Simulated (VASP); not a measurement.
Consider the following.

```
Al2MgGe2
1.0
    4.09356     0.00000     0.00000
   -2.04678     3.54513     0.00000
    0.00000     0.00000     6.75412
Mg Al Ge
1 2 2
Direct
  0.00000   0.00000   0.00000
  0.66667   0.33333   0.36759
  0.33333   0.66667   0.63241
  0.66667   0.33333   0.75695
  0.33333   0.66667   0.24305
```

Computed with PBE GGA, VASP's PBE PAW potentials (set 64) (plane waves; VASP). Numerical set-up: EDIFF = 1E-4, 400 eV cut-off, 8×8×4 Γ-centred mesh, first-order Methfessel-Paxton smearing of 0.10 eV, potentials Mg Al Ge_d.

Question: Predict the energy per atom (σ→0), pressure, largest force.

Answer: 
- energy per atom (σ→0): -3.688 eV/atom
- pressure: 1.95 GPa
- largest force: 0.301 eV/Å

The absolute energy has meaning only against runs of the same code, potentials and settings.

The structure comes from a computed database's Al2MgGe2 entry (P-3m1); how it stands against other phases isn't given here. The cell was not relaxed at this level. The run is one of a series of settings (EDIFF = 1E-4 against the base run), some of them coarse on purpose.
